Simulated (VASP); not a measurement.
# Cl in VASP: molecular dynamics with PBE+D3(BJ)

Aim: the molecular dynamics of Cl with PBE+D3(BJ).

All numbers are computed with VASP 6.6.1; they aren't measurements. Logs are shortened: lines on timing, memory, paths and dates and some standing lists are left out, and cuts for length are marked.

### Step 1. The cell of the first run

The cell holds a disordered packing, 16 atoms: a = 8.434 Å, b = 8.434 Å, c = 8.434 Å, α = 90.00°, β = 90.00°, γ = 90.00°.

### Step 2. Molecular dynamics, PBE+D3(BJ)

INCAR

```
SYSTEM = Cl
PREC = Accurate ; ENCUT = 520
EDIFF = 1E-5 ; ISMEAR = -1
SIGMA = 0.05 ; LREAL = Auto
LASPH = .True. ; NELM = 100
ALGO = Normal ; ISIF = 2
LWAVE = .False. ; LCHARG = .False.
GGA = PE ; IVDW = 12
IBRION = 0 ; NSW = 40
POTIM = 2.0 ; TEBEG = 1500.0
TEEND = 1500.0 ; ISYM = 0
NELMIN = 4 ; RANDOM_SEED = 221041 0 0
MDALGO = 3 ; LANGEVIN_GAMMA = 5
```

KPOINTS

```
regular mesh
0
Gamma
  1 1 1
  0 0 0
```

POSCAR

```
Cl
1.0
    8.4343270000      0.0000000000      0.0000000000
    0.0000000000      8.4343270000      0.0000000000
    0.0000000000      0.0000000000      8.4343270000
Cl
16
Direct
    0.2773261400      0.8495159300      0.8128246000
    0.3123640700      0.8001000900      0.5776085100
    0.9256718900      0.1879575900      0.8804150900
    0.9837565700      0.2623096300      0.6736724600
    0.1445448500      0.5350251600      0.0295087200
    0.3160482000      0.6275747100      0.1500696700
    0.4619220800      0.2481065200      0.6372376400
    0.6075438200      0.1493642800      0.8011925100
    0.5094470000      0.8511159000      0.2915159500
    0.5036403700      1.0100644000      0.1125587400
    0.1429375400      0.0403322600      0.2335463900
   -0.0957617300      0.1085947200      0.2591355900
    0.8769911100      0.6880239900      0.5678519100
    0.7127158000      0.8855154800      0.6545978900
    0.6602036500      0.3585933400      0.2921940700
    0.8468361000      0.5126754100      0.1810506900
```

Potentials or basis: VASP PAW PBE potentials, release 64 (Cl).

Command:

```sh
cat potpaw_PBE.64/Cl/POTCAR > POTCAR
mpirun -np 1 vasp_gam > vasp.out
```

OUTCAR:

```text
SYSTEM = Cl
   PREC = Accurate
   ENCUT = 520
   EDIFF = 1E-5
   ISMEAR = -1
   LREAL = Auto
   LASPH = .True.
   NELM = 100
   ISIF = 2
   GGA = PE
   IVDW = 12
   IBRION = 0
   NSW = 40
   POTIM = 2.0
   TEBEG = 1500.0
   ISYM = 0
   NELMIN = 4
 IVDW          = 12

 ion  position               nearest neighbor table
   1  0.277  0.850  0.813-   2 2.05
   2  0.312  0.800  0.578-   1 2.05
   3  0.926  0.188  0.880-   4 1.92
   4  0.984  0.262  0.674-   3 1.92
   5  0.145  0.535  0.030-   6 1.93
   6  0.316  0.628  0.150-   5 1.93
[... 8 lines left out ...]
  15  0.660  0.359  0.292-  16 2.25
  16  0.847  0.513  0.181-  15 2.25

IMPORTANT INFORMATION: All symmetrisations will be switched off!
NOSYMM: (Re-)initialisation of all symmetry stuff for point group C_1.

----------------------------------------------------------------------------------------

                                     Primitive cell

  volume of cell :     600.0001

  direct lattice vectors                    reciprocal lattice vectors
     8.434327000  0.000000000  0.000000000     0.118563105  0.000000000  0.000000000
     0.000000000  8.434327000  0.000000000     0.000000000  0.118563105  0.000000000
     0.000000000  0.000000000  8.434327000     0.000000000  0.000000000  0.118563105

  length of vectors
     8.434327000  8.434327000  8.434327000     0.118563105  0.118563105  0.118563105

  position of ions in fractional coordinates (direct lattice)
     0.277326140  0.849515930  0.812824600
     0.312364070  0.800100090  0.577608510
     0.925671890  0.187957590  0.880415090
     0.983756570  0.262309630  0.673672460
     0.144544850  0.535025160  0.029508720
     0.316048200  0.627574710  0.150069670
[... 8 lines left out ...]
     0.660203650  0.358593340  0.292194070
     0.846836100  0.512675410  0.181050690

  ion indices of the primitive-cell ions
   primitive index   ion index
                 1           1
                 2           2
                 3           3
                 4           4
                 5           5
                 6           6
[... 8 lines left out ...]
                15          15
                16          16

----------------------------------------------------------------------------------------

 KPOINTS: regular mesh

Automatic generation of k-mesh.
 Grid dimensions read from file:
 generate k-points for:    1    1    1

 Generating k-lattice:

  Cartesian coordinates                     Fractional coordinates (reciprocal lattice)
     0.118563105  0.000000000  0.000000000     1.000000000  0.000000000  0.000000000
[... 32 lines left out ...]
   LASPH  =      T    aspherical Exc in radial PAW
   ENCUT  =  520.0 eV  38.22 Ry    6.18 a.u.  15.68 15.68 15.68*2*pi/ulx,y,z
   NELM   =    100;   NELMIN=  4; NELMDL= -5     # of ELM steps
   EDIFF  = 0.1E-04   stopping-criterion for ELM
   LREAL  =      T    real-space projection
   EDIFFG = 0.1E-03   stopping-criterion for IOM
   NSW    =     40    number of steps for IOM
   IBRION =      0    ionic relax: 0-MD 1-quasi-New 2-CG
   NFREE  =      0    steps in history (QN), initial steepest desc. (CG)
   ISIF   =      2    stress and relaxation
   ISYM   =      0    0-nonsym 1-usesym 2-fastsym
   POTIM  = 2.0000    time-step for ionic-motion
   TEBEG  = 1500.0;   TEEND  =1500.0 temperature during run
   PSTRESS=    0.0 pullay stress
   NELECT =     112.0000    total number of electrons
   NUPDOWN=      -1.0000    fix difference up-down
   EMIN   =  10.00;   EMAX   =-10.00  energy-range for DOS
   EFERMI =   0.00;   METHOD = LEGACY
   ISMEAR =    -1;   SIGMA  =   0.05  broadening in eV -4-tet -1-fermi 0-gaus
   EFERMI_NEDOS =   21; number of points for ismear=-14 and -15
   IALGO  =     38    algorithm
   IMIX   =      4    mixing-type and parameters
     AMIX     =   0.40;   BMIX     =  1.00
     AMIX_MAG =   1.60;   BMIX_MAG =  1.00
  volume/ion in A,a.u.               =      37.50       253.06
  Fermi-wavevector in a.u.,A,eV,Ry     =   0.935615  1.768056 11.910200  0.875375
  Thomas-Fermi vector in A             =   2.062540
   LORBIT       =      0    0 simple, 1 ext, 2 COOP (PROOUT), +10 PAW based schemes
   GGA     = PE    functional components
   LHFCALC =     F    Hartree Fock is set to
   AEXX    =    0.0000 exact exchange contribution
   IVDW    =    12    specifies the selected vdW correction
   LEPSILON=     F    determine dielectric tensor
   LRPA    =     F    only Hartree local field effects (RPA)
 molecular dynamics for ions
 non-spin polarized calculation
  energy-cutoff  :      520.00
  volume of cell :      600.00
 maximum number of plane-waves:      8068
 NGX is ok and might be reduce to    64
   NGX = 31   NGY = 31   NGZ = 31

--------------------------------------- Ionic step        1  -------------------------------------------

 number of electron     112.0000005 magnetization

 Free energy of the ion-electron system (eV)
  ---------------------------------------------------
  ext. energy  EPLUGINS =         0.00000000
  ---------------------------------------------------
  free energy    TOTEN  =       -27.66322026 eV

  energy without entropy =      -27.66321883  energy(sigma->0) =      -27.66321955

------------------------ aborting loop because EDIFF is reached ----------------------------------------

 Edisp (eV)   -1.77931

 E8    (eV) :    -0.5845
[... 173 lines left out ...]
  ENERGY OF THE ELECTRON-ION-THERMOSTAT SYSTEM (eV)
  ---------------------------------------------------
% ion-electron   TOTEN  =       -29.635766  see above
  kinetic energy EKIN   =         3.262730
  kin. lattice  EKIN_LAT=         0.000000  (temperature 1577.59 K)
  nose potential ES     =         0.000000
  nose kinetic   EPS    =         0.000000
  ---------------------------------------------------
  total energy   ETOTAL =       -26.373037 eV

[... ionic steps 4 to 37 ...]

--------------------------------------- Ionic step       38  -------------------------------------------

 number of electron     112.0000000 magnetization

------------------------ aborting loop because EDIFF is reached ----------------------------------------
[... 123 lines left out ...]
--------------------------------------- Ionic step       40  -------------------------------------------

 number of electron     112.0000007 magnetization

 Free energy of the ion-electron system (eV)
  ---------------------------------------------------
  ext. energy  EPLUGINS =         0.00000000
  ---------------------------------------------------
  free energy    TOTEN  =       -27.28708190 eV

  energy without entropy =      -27.28707869  energy(sigma->0) =      -27.28708029

 E-fermi :  -0.9199     XC(G=0):  -6.4618

 val. band max:       -1.6082675682   @ k =   0.0000   0.0000   0.0000
 cond. band min:      -0.2326009265   @ k =   0.0000   0.0000   0.0000
 fundamental gap:      1.3756666417
 Fermi energy:        -0.9199163728

 k-point     1 :       0.0000    0.0000    0.0000
  band No.  band energies     occupation
      1     -19.5994      2.00000
      2     -19.3498      2.00000
      3     -19.1800      2.00000
      4     -18.4139      2.00000
      5     -18.1093      2.00000
      6     -17.9896      2.00000
[... 112 lines left out ...]
  ENERGY OF THE ELECTRON-ION-THERMOSTAT SYSTEM (eV)
  ---------------------------------------------------
% ion-electron   TOTEN  =       -29.094152  see above
  kinetic energy EKIN   =         2.055472
  kin. lattice  EKIN_LAT=         0.000000  (temperature  993.86 K)
  nose potential ES     =         0.000000
  nose kinetic   EPS    =         0.000000
  ---------------------------------------------------
  total energy   ETOTAL =       -27.038679 eV
```

CONTCAR:

```text
Cl
   1.00000000000000
     8.4343269999999997    0.0000000000000000    0.0000000000000000
     0.0000000000000000    8.4343269999999997    0.0000000000000000
     0.0000000000000000    0.0000000000000000    8.4343269999999997
  Cl
    16
Direct
     0.3120048892170800    0.8715234885458252    0.7843684034778980
     0.2837073348581127    0.8527659438744115    0.5427599563394907
     0.9604900697137571    0.2738981584521928    0.9013916037641843
     1.0116976935032662    0.3032365935083311    0.6767733394153581
     0.1392633900907642    0.4863394468352718    0.0277294280900740
     0.3163156524384732    0.6093509495196919    0.1459298673108300
[... 8 lines left out ...]
     0.6909050638577608    0.4011856856818150    0.3637760752847923
     0.8903331498072043    0.4559565224510660    0.1993927425096141

  0.22303341E-02  0.22823096E-03 -0.57250945E-02
 -0.68166241E-03  0.55832598E-02 -0.16132066E-02
  0.92209886E-02  0.45099911E-02  0.47050834E-02
  0.71429004E-02  0.28319484E-02 -0.65309503E-02
 -0.82946345E-02 -0.51004942E-02 -0.11577174E-02
  0.31910040E-02  0.23767287E-02 -0.20629006E-02
[... 8 lines left out ...]
  0.30659434E-02  0.26635622E-02  0.31521272E-02
  0.37367757E-03  0.23404683E-02  0.17260024E-02

           1
   2.00000000000000
  0.10000000E+01  0.00000000E+00  0.00000000E+00  0.00000000E+00
  0.31253376E+00  0.87157761E+00  0.78301083E+00
  0.28354569E+00  0.85408988E+00  0.54237742E+00
  0.96267661E+00  0.27496760E+00  0.90250730E+00
  0.13391462E-01  0.30390812E+00  0.67522468E+00
  0.13729651E+00  0.48512999E+00  0.27454903E-01
  0.31707232E+00  0.60991453E+00  0.14544070E+00
[... 40 lines left out ...]
  0.00000000E+00  0.00000000E+00  0.00000000E+00
  0.00000000E+00  0.00000000E+00  0.00000000E+00
```

Run time: 22 min. Hardware: 1 thread of Intel Xeon Platinum 8488C (Sapphire Rapids), shared host; peak memory 0.64 GiB.

Results:

| Quantity | Value |
| --- | --- |
| Dispersion energy per atom | -0.113 eV |

The path:
```csv
step,potential energy change (eV),largest force (eV/Å),pressure (GPa),volume (Å³),temperature (K)
1,0.0000,2.3447,-0.34,600.00,1547
2,-0.1037,2.2650,-0.45,600.00,1592
3,-0.1932,2.1282,-0.49,600.00,1578
4,-0.2723,1.8581,-0.48,600.00,1572
5,-0.3284,1.7886,-0.42,600.00,1607
6,-0.3467,1.7386,-0.30,600.00,1665
7,-0.3090,1.7794,-0.10,600.00,1612
8,-0.2083,2.0030,0.16,600.00,1538
9,-0.0445,3.4849,0.46,600.00,1536
10,0.1595,5.3477,0.78,600.00,1525
11,0.3381,6.9082,1.06,600.00,1446
12,0.4611,8.0284,1.26,600.00,1329
13,0.4638,8.2676,1.34,600.00,1322
14,0.3063,7.4057,1.26,600.00,1471
15,0.0882,5.9141,1.14,600.00,1622
16,-0.1111,4.1192,1.01,600.00,1674
17,-0.2274,2.3513,0.91,600.00,1658
18,-0.2324,2.2844,0.88,600.00,1617
19,-0.1541,2.7466,0.88,600.00,1563
20,-0.0126,3.1026,0.94,600.00,1489
21,0.1584,3.3865,1.04,600.00,1420
22,0.3070,3.4323,1.11,600.00,1375
23,0.4252,3.5951,1.14,600.00,1331
24,0.5101,3.4449,1.18,600.00,1323
25,0.5608,3.0945,1.17,600.00,1337
26,0.6017,3.0052,1.14,600.00,1314
27,0.6436,3.0656,1.10,600.00,1302
28,0.7024,3.1028,1.06,600.00,1232
29,0.7531,3.1126,1.00,600.00,1117
30,0.7816,3.1022,0.94,600.00,1048
31,0.7844,3.0753,0.84,600.00,988
32,0.7935,3.0459,0.74,600.00,926
33,0.7694,3.0068,0.68,600.00,934
34,0.7211,2.9572,0.64,600.00,951
35,0.6670,2.8989,0.62,600.00,980
36,0.6010,2.8275,0.64,600.00,952
37,0.5384,2.7471,0.68,600.00,896
38,0.4619,2.6474,0.72,600.00,928
39,0.3977,2.5131,0.79,600.00,986
40,0.3484,2.3352,0.90,600.00,994
```

Caveat: the k points lie up to 0.74 Å⁻¹ apart.
